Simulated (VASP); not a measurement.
Calculation: PBEsol GGA, VASP's PBE PAW potentials (set 64) (plane waves; VASP).

VASP input:

INCAR:
```
LCHARG = .FALSE.
SYSTEM = Sb
NSW = 60
ALGO = Normal   ! blocked Davidson
ENCUT = 400   ! plane-wave cut-off (eV)
EDIFF = 1E-6   ! SCF stop (eV)
GGA = PS
IBRION = 2
LWAVE = .FALSE.
ISMEAR = 0   ! Gaussian
ISIF = 3
SIGMA = 0.05   ! width (eV)
LREAL = .FALSE.   ! projection in real space or not
LASPH = .TRUE.   ! aspherical one-centre terms
LMAXMIX = 4   ! l cut-off of mixed one-centre charges
PREC = Accurate
NELM = 100
EDIFFG = -0.01   ! ionic stop
```

**KPOINTS**
```
Automatic mesh
0
Gamma
 7 7 7
```

File POSCAR:
```
Sb
1.0
  3.9040408716  -2.1613783594  -0.0215323432
  3.9040408716   2.1613783594  -0.0215323432
  2.7270454913   0.0000000000   3.5322480847
Sb
2
Cartesian
  2.4835408290   0.0000000000   0.8225367607
  8.0515864055   0.0000000000   2.6666466376
```

POTCAR, in this order: Sb (PBE.64 set). Program: vasp_std.

The resulting files:

File OSZICAR:
```
       N       E                     dE             d eps       ncg     rms          rms(c)
DAV:   1     0.316688090858E+02    0.31669E+02   -0.31817E+03   792   0.706E+02
DAV:   2    -0.781612292867E+01   -0.39485E+02   -0.38833E+02  1158   0.117E+02
DAV:   3    -0.914030658616E+01   -0.13242E+01   -0.13164E+01   946   0.259E+01
DAV:   4    -0.914991878783E+01   -0.96122E-02   -0.96110E-02   940   0.258E+00
DAV:   5    -0.915001049630E+01   -0.91708E-04   -0.91704E-04   956   0.260E-01    0.287E+00
DAV:   6    -0.914165551577E+01    0.83550E-02   -0.18024E-03   830   0.316E-01    0.172E+00
DAV:   7    -0.913636009034E+01    0.52954E-02   -0.48356E-03   825   0.507E-01    0.573E-02
DAV:   8    -0.913640095619E+01   -0.40866E-04   -0.97062E-05   916   0.836E-02    0.119E-02
DAV:   9    -0.913640549914E+01   -0.45429E-05   -0.54467E-06   847   0.187E-02    0.302E-03
DAV:  10    -0.913640538388E+01    0.11526E-06   -0.50543E-07   441   0.500E-03
   1 F= -.91364054E+01 E0= -.91364054E+01  d E =-.913641E+01
       N       E                     dE             d eps       ncg     rms          rms(c)
DAV:   1    -0.913661209742E+01   -0.20660E-03   -0.36516E-03   842   0.370E-01    0.268E-02
DAV:   2    -0.913659667339E+01    0.15424E-04   -0.82100E-05   855   0.705E-02    0.157E-02
DAV:   3    -0.913658726778E+01    0.94056E-05   -0.30146E-05  1013   0.314E-02    0.310E-03
DAV:   4    -0.913658732514E+01   -0.57360E-07   -0.20371E-06   685   0.109E-02
   2 F= -.91365873E+01 E0= -.91365873E+01  d E =-.181941E-03
       N       E                     dE             d eps       ncg     rms          rms(c)
DAV:   1    -0.913666656213E+01   -0.79294E-04   -0.32780E-03   841   0.351E-01    0.255E-02
DAV:   2    -0.913665243800E+01    0.14124E-04   -0.73593E-05   852   0.668E-02    0.150E-02
DAV:   3    -0.913664395277E+01    0.84852E-05   -0.27623E-05  1011   0.301E-02    0.294E-03
DAV:   4    -0.913664400737E+01   -0.54600E-07   -0.18716E-06   635   0.105E-02
   3 F= -.91366440E+01 E0= -.91366440E+01  d E =-.238623E-03
```

**OUTCAR**
```
------------------------ aborting loop because EDIFF is reached ----------------------------------------
  FORCE on cell =-STRESS in cart. coord.  units (eV):
  Direction    XX          YY          ZZ          XY          YZ          ZX
  --------------------------------------------------------------------------------------
  Total       -0.0191997     -0.0145474     -0.0150577     -0.0000000      0.0000000     -0.0015408
  in kB       -0.5130549     -0.3887357     -0.4023724     -0.0000000      0.0000000     -0.0411738
  external PRESSURE =      -0.4347210 kB  Pullay stress =       0.0000000 kB
  volume of cell :       59.96
      direct lattice vectors                 reciprocal lattice vectors
     3.894895325 -2.166133355 -0.027453254     0.127681703 -0.230826047 -0.098098815
     3.894895325  2.166133355 -0.027453254     0.127681703  0.230826047 -0.098098815
     2.715310575  0.000000000  3.534145434     0.001983664  0.000000000  0.281429770
 POSITION                                       TOTAL-FORCE (eV/Angst)
 -----------------------------------------------------------------------------------
      2.47442      0.00000      0.81952        -0.002008     -0.000000     -0.000665
      8.03068      0.00000      2.65972         0.002008      0.000000      0.000665
 -----------------------------------------------------------------------------------
    total drift:                               -0.000000     -0.000000     -0.000000
  FREE ENERGIE OF THE ION-ELECTRON SYSTEM (eV)
  ---------------------------------------------------
  free  energy   TOTEN  =        -9.1366440074 eV

  energy  without entropy=       -9.1366440000  energy(sigma->0) =       -9.13664400

 reached required accuracy - stopping structural energy minimisation
```
(Selected blocks of OUTCAR.)

**CONTCAR**
```
Sb
   1.00000000000000
     3.8948953250853737   -2.1661333553078812   -0.0274532538775293
     3.8948953250853737    2.1661333553078812   -0.0274532538775293
     2.7153105751129614    0.0000000000000000    3.5341454336874492
  Sb
     2
Direct
     0.2355449360770851    0.2355449360770851    0.2355449360770347
     0.7644550639229150    0.7644550639229150    0.7644550639229654
```

File OUTCAR:
```
 val. band max:        6.9202081238   @ k =   0.2857   0.1429   0.1429

 cond. band min:       7.2637364609   @ k =   0.4286   0.0000   0.0000


 Fermi energy:         7.0919528243

 k-point     1 :       0.0000    0.0000    0.0000
  band No.  band energies     occupation
      1      -5.5266      2.00000
      2       2.4496      2.00000
      3       5.2539      2.00000
      4       5.3744      2.00000
      5       5.3744      2.00000
      6       9.4762      0.00000
      7       9.9880      0.00000
      8       9.9880      0.00000
      9      12.1296      0.00000

 k-point     2 :       0.1429    0.0000    0.0000
  band No.  band energies     occupation
      1      -5.3017      2.00000
      2       1.4943      2.00000
      3       5.2835      2.00000
      4       5.3509      2.00000
      5       5.8069      2.00000
      6       9.1687      0.00000
      7       9.3987      0.00000
      8       9.4056      0.00000
      9      11.6673      0.00000

 k-point     3 :       0.2857    0.0000    0.0000
  band No.  band energies     occupation
      1      -4.6352      2.00000
      2      -0.2592      2.00000
      3       5.3434      2.00000
      4       5.3688      2.00000
      5       6.3026      2.00000
      6       8.1904      0.00000
      7       8.3341      0.00000
      8       8.3364      0.00000
      9      12.3997      0.00000

 k-point     4 :       0.4286    0.0000    0.0000
  band No.  band energies     occupation
      1      -3.5753      2.00000
      2      -1.9689      2.00000
      3       5.3969      2.00000
      4       5.5542      2.00000
      5       6.6876      2.00000
      6       7.2637      0.00000
      7       7.5390      0.00000
      8       7.6157      0.00000
      9      14.1611      0.00000

 k-point     5 :       0.1429    0.1429    0.0000
  band No.  band energies     occupation
      1      -5.2378      2.00000
      2       1.4399      2.00000
      3       4.7304      2.00000
...
```

Unless said otherwise, spin-orbit coupling is left out, though it shifts the bands of the heavy elements here.

The compound is Sb in the a7 structure, a semimetal. The gap between the band edges listed above is an artefact of the 7×7×7 mesh, which misses the small pockets where electrons and holes sit. This run relaxes it. Symmetry was kept, so distortions that lower it aren't found. The start is the result of an earlier pass.
